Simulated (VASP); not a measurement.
## Input and output of a VASP PBE single-point calculation on NaLaS$_{2}$ (strained I-III-VI2 or I-V-VI2 ordering on rocksalt lattice)

INCAR

```
NSW = 0
ENCUT = 520
SIGMA = 0.02
LREAL = .FALSE.
ISMEAR = -1
ISIF = 2
PREC = Accurate
IBRION = -1
LCHARG = .FALSE.
LASPH = .TRUE.
LWAVE = .FALSE.
EDIFF = 1E-7
NELM = 120
GGA = PE
NBANDS = 23
```

KPOINTS

```
KPOINTS created by Atomic Simulation Environment
0
Gamma
8 8 8
0 0 0
```

KPOINTS_OPT

```
special points
9
Reciprocal
0.0000000000 0.0000000000 0.0000000000 1
0.5000000000 0.5000000000 0.5000000000 1
0.8106765350 0.1893234650 0.5000000000 1
0.5000000000 -0.1893234650 0.1893234650 1
0.5000000000 0.0000000000 0.0000000000 1
0.3446617325 -0.3446617325 0.0000000000 1
0.6553382675 0.0000000000 0.3446617325 1
0.5000000000 0.0000000000 0.5000000000 1
0.0000000000 0.5000000000 0.5000000000 1
```

POSCAR

```
Na La S
 1.0000000000000000
     2.0067450518918473    1.1585947959047069    6.8884949335999996
    -2.0067450518918473    1.1585947959047069    6.8884949335999996
     0.0000000000000000   -2.3171895918094139    6.8884949335999996
 Na  La  S
   1   1   2
Cartesian
  2.0067450518918473  1.1585947959047069  6.8884949335999996
  0.0000000000000000  0.0000000000000000 10.3327424003999990
 -0.0000000000000000  0.0000000000000000  5.1138109739285076
  0.0000000000000001  0.0000000000000001 15.5516738268714914
```

VASP ran with the recommended PBE PAW datasets (30 valence electrons in the cell).

Command

```
mpirun -np 1 vasp_std
```

OSZICAR

```
N       E                     dE             d eps       ncg     rms          rms(c)
DAV:   1     0.290131788614E+03    0.29013E+03   -0.12633E+04  3038   0.165E+03
DAV:   2     0.299307012870E+02   -0.26020E+03   -0.23428E+03  3576   0.314E+02
DAV:   3    -0.192233277201E+02   -0.49154E+02   -0.46008E+02  4365   0.152E+02
DAV:   4    -0.223751061727E+02   -0.31518E+01   -0.31396E+01  5063   0.338E+01
DAV:   5    -0.225209290707E+02   -0.14582E+00   -0.14576E+00  4597   0.605E+00    0.657E+00
DAV:   6    -0.217605363783E+02    0.76039E+00   -0.22871E+00  4287   0.668E+00    0.441E+00
DAV:   7    -0.216928537596E+02    0.67683E-01   -0.60965E-01  4781   0.394E+00    0.269E+00
DAV:   8    -0.217061050344E+02   -0.13251E-01   -0.57186E-02  5284   0.194E+00    0.486E-01
DAV:   9    -0.217059560010E+02    0.14903E-03   -0.60664E-03  4954   0.620E-01    0.326E-01
DAV:  10    -0.217065055682E+02   -0.54957E-03   -0.19282E-03  4463   0.264E-01    0.110E-01
DAV:  11    -0.217065653887E+02   -0.59820E-04   -0.17110E-04  4778   0.897E-02    0.634E-02
DAV:  12    -0.217066003937E+02   -0.35005E-04   -0.75555E-05  4641   0.654E-02    0.249E-02
DAV:  13    -0.217066013782E+02   -0.98447E-06   -0.50272E-06  5009   0.237E-02    0.643E-03
DAV:  14    -0.217066017391E+02   -0.36090E-06   -0.13391E-06  4809   0.825E-03    0.222E-03
DAV:  15    -0.217066018398E+02   -0.10066E-06   -0.16981E-07  3026   0.263E-03    0.113E-03
DAV:  16    -0.217066018394E+02    0.38654E-09   -0.17305E-08  1908   0.176E-03
   1 F= -.21706602E+02 E0= -.21706602E+02  d E =-.150354E-11
       N       E                     dE             ncg
DAV:   1     0.461159357546E+04   -0.65562E+04      430
DAV:   2     0.233157241506E+04   -0.22800E+04      499
DAV:   3     0.196151823231E+04   -0.37005E+03      575
DAV:   4     0.193892184212E+04   -0.22596E+02      686
DAV:   5     0.193802662348E+04   -0.89522E+00      622
DAV:   6     0.193791052276E+04   -0.11610E+00      746
DAV:   7     0.193790735120E+04   -0.31716E-02      590
DAV:   8     0.193790696011E+04   -0.39109E-03      747
DAV:   9     0.193790694429E+04   -0.15816E-04      622
DAV:  10     0.193790694246E+04   -0.18310E-05      698
DAV:  11     0.193790694239E+04   -0.68051E-07      433
```

From OUTCAR

```
k-points           NKPTS =     65   k-points in BZ     NKDIM =     65   number of bands    NBANDS=     23

   NELECT =      30.0000    total number of electrons

   dimension x,y,z NGX =    54 NGY =   54 NGZ =   54
   dimension x,y,z NGXF=   108 NGYF=  108 NGZF=  108

  energy-cutoff  :      520.00
  volume of cell :       96.09
      direct lattice vectors                 reciprocal lattice vectors
     2.006745052  1.158594796  6.888494934     0.249159702  0.143852421  0.048389864
    -2.006745052  1.158594796  6.888494934    -0.249159702  0.143852421  0.048389864
     0.000000000 -2.317189592  6.888494934     0.000000000 -0.287704843  0.048389864

 k-points in reciprocal lattice and weights: KPOINTS created by Atomic Simulation Env
   0.00000000  0.00000000  0.00000000       0.002
   0.12500000 -0.00000000  0.00000000       0.012
   0.25000000 -0.00000000  0.00000000       0.012
   0.37500000 -0.00000000  0.00000000       0.012
   0.50000000 -0.00000000  0.00000000       0.006
   0.12500000  0.12500000  0.00000000       0.012
   0.25000000  0.12500000  0.00000000       0.023
   0.37500000  0.12500000  0.00000000       0.023
   ...

 E-fermi :   4.0926

 k-point     1 :       0.0000    0.0000    0.0000
  band No.  band energies     occupation
      1     -27.1846      2.00000
      2     -18.3720      2.00000
      3     -18.3695      2.00000
      4     -18.3695      2.00000
      5     -11.4209      2.00000
      6     -10.7025      2.00000
      7     -10.7025      2.00000
      8      -7.2895      2.00000
      9      -6.1101      2.00000
     10       0.8978      2.00000
     11       2.4095      2.00000
     12       2.4095      2.00000
     13       3.3475      2.00000
     14       3.6432      2.00000
     15       3.6432      2.00000
     16       7.3682      0.00000
     17       7.3733      0.00000
     18       7.5333      0.00000
     19       7.5333      0.00000
     20       7.7399      0.00000
     21       7.7399      0.00000
     22       7.9962      0.00000
     23       8.1554      0.00000

 k-point     2 :       0.1250   -0.0000    0.0000
  band No.  band energies     occupation
      1     -27.1742      2.00000
      2     -18.3719      2.00000
      3     -18.3714      2.00000
      4     -18.3700      2.00000
      5     -11.3673      2.00000
      6     -10.8789      2.00000
      7     -10.7290      2.00000
      8      -7.1123      2.00000
      9      -6.2111      2.00000
     10       1.1072      2.00000
     11       2.2179      2.00000
     12       2.4496      2.00000
     13       3.1513      2.00000
     14       3.4774      2.00000
     15       3.5501      2.00000
     16       6.9980      0.00000
     17       7.4455      0.00000
     18       7.5133      0.00000
     19       7.6487      0.00000
     20       7.7648      0.00000
     21       7.7985      0.00000
     22       7.9911      0.00000
     23       8.0565      0.00000

 k-point     3 :       0.2500   -0.0000    0.0000
  band No.  band energies     occupation
      1     -27.1489      2.00000
      2     -18.3776      2.00000
      3     -18.3713      2.00000
      4     -18.3699      2.00000
      5     -11.2930      2.00000
      6     -11.1850      2.00000
      7     -10.7918      2.00000
      8      -6.8134      2.00000
      9      -6.3729      2.00000
     10       1.4253      2.00000
     11       2.2025      2.00000
     12       2.3148      2.00000
     13       2.4686      2.00000
     14       3.3353      2.00000
     15       3.4366      2.00000
     16       6.6534      0.00000
     17       7.4262      0.00000
     18       7.5014      0.00000
     19       7.6420      0.00000
     20       7.7924      0.00000
     21       7.7984      0.00000
     22       7.8772      0.00000
     23       8.0862      0.00000

 k-point     4 :       0.3750   -0.0000    0.0000
  band No.  band energies     occupation
      1     -27.1234      2.00000
      2     -18.3833      2.00000
      3     -18.3726      2.00000
      4     -18.3684      2.00000
      5     -11.5851      2.00000
      6     -11.0572      2.00000
      7     -10.8533      2.00000
      8      -6.8989      2.00000
      9      -6.1927      2.00000
     10       1.4949      2.00000
     11       1.5931      2.00000
     12       2.3862      2.00000
     13       2.6220      2.00000
     14       3.0152      2.00000
     15       3.4460      2.00000
     16       6.4262      0.00000
     17       7.4603      0.00000
     18       7.5212      0.00000
     19       7.6823      0.00000
     20       7.7068      0.00000
     21       7.8181      0.00000
     22       7.9192      0.00000
     23       8.1178      0.00000

 k-point     5 :       0.5000   -0.0000    0.0000
  band No.  band energies     occupation
      1     -27.1127      2.00000
      2     -18.3856      2.00000
      3     -18.3731      2.00000
      4     -18.3678      2.00000
      5     -11.7063      2.00000
      6     -10.9876      2.00000
      7     -10.8783      2.00000
      8      -6.9985      2.00000
      9      -6.0625      2.00000
     10       1.2264      2.00000
     11       1.8548      2.00000
     12       2.1960      2.00000
     13       2.3338      2.00000
     14       3.2597      2.00000
     15       3.4696      2.00000
     16       6.3478      0.00000
     17       7.4942      0.00000
     18       7.5350      0.00000
     19       7.6559      0.00000
     20       7.7343      0.00000
     21       7.8294      0.00000
     22       7.9358      0.00000
     23       8.1351      0.00000

 k-point     6 :       0.1250    0.1250    0.0000
  band No.  band energies     occupation
      1     -27.1742      2.00000
      2     -18.3719      2.00000
      3     -18.3714      2.00000
      4     -18.3700      2.00000
      5     -11.3680      2.00000
      6     -10.8788      2.00000
      7     -10.7290      2.00000
      8      -7.1028      2.00000
      9      -6.2221      2.00000
     10       1.1441      2.00000
     11       2.1995      2.00000
     12       2.4540      2.00000
     13       3.0923      2.00000
     14       3.4962      2.00000
     15       3.5488      2.00000
     16       6.9933      0.00000
     17       7.4650      0.00000
     18       7.5059      0.00000
     19       7.6619      0.00000
     20       7.7676      0.00000
     21       7.7934      0.00000
     22       7.9764      0.00000
     23       8.0595      0.00000

 k-point     7 :       0.2500    0.1250    0.0000
  band No.  band energies     occupation
      1     -27.1563      2.00000
      2     -18.3756      2.00000
      3     -18.3712      2.00000
      4     -18.3703      2.00000
      5     -11.2743      2.00000
      6     -11.1308      2.00000
      7     -10.7907      2.00000
      8      -6.8323      2.00000
      9      -6.3867      2.00000
     10       1.4515      2.00000
     11       2.1105      2.00000
     12       2.2744      2.00000
     13       2.8017      2.00000
     14       3.2488      2.00000
     15       3.4709      2.00000
     16       6.8256      0.00000
     17       7.3147      0.00000
     18       7.5268      0.00000
     19       7.6926      0.00000
     20       7.7424      0.00000
     21       7.8419      0.00000
     22       7.8824      0.00000
     23       8.1563      0.00000

 k-point     8 :       0.3750    0.1250    0.0000
  band No.  band energies     occupation
      1     -27.1309      2.00000
      2     -18.3807      2.00000
      3     -18.3731      2.00000
      4     -18.3688      2.00000
      5     -11.4365      2.00000
      6     -11.1278      2.00000
      7     -10.8891      2.00000
      8      -6.7283      2.00000
      9      -6.3722      2.00000
     10       1.5109      2.00000
     11       1.8152      2.00000
     12       2.4222      2.00000
     13       2.5873      2.00000
     14       3.1346      2.00000
     15       3.2175      2.00000
     16       6.6596      0.00000
     17       7.2569      0.00000
     18       7.5533      0.00000
     19       7.7106      0.00000
     20       7.7443      0.00000
     21       7.7990      0.00000
     22       7.8919      0.00000
     23       8.2132      0.00000

 ...

  Total        3.5098266      3.5098266      0.2022230      0.0000000      0.0000000      0.0000000
  in kB       58.5189979     58.5189979      3.3716440      0.0000000      0.0000000      0.0000000
  external PRESSURE =      40.1365466 kB  Pullay stress =       0.0000000 kB

 POSITION                                       TOTAL-FORCE (eV/Angst)
 -----------------------------------------------------------------------------------
      0.00000      0.00000      0.00000         0.000000     -0.000000     -0.000000
      0.00000      0.00000     10.33274         0.000000      0.000000     -0.000000
      0.00000      0.00000      5.11381         0.000000      0.000000     -0.078388
      0.00000      0.00000     15.55167         0.000000     -0.000000      0.078388
 -----------------------------------------------------------------------------------
    total drift:                               -0.000000     -0.000000      0.000000

  FREE ENERGIE OF THE ION-ELECTRON SYSTEM (eV)
  ---------------------------------------------------
  free  energy   TOTEN  =       -21.7066018394 eV

  energy  without entropy=      -21.7066018394  energy(sigma->0) =      -21.70660184
```

```yaml
gap_between_bands_v_and_c: 2.21 eV
least_direct_gap: 2.53 eV
pressure: 4.0 GPa
largest_force: 0.08 eV/Å
```

Band v is the last that the valence electrons fill when counted band by band, and c is the next.

The run took about 7.8 min on one core of a shared host (Intel Xeon Platinum 8488C) and held 0.51 GiB at most.
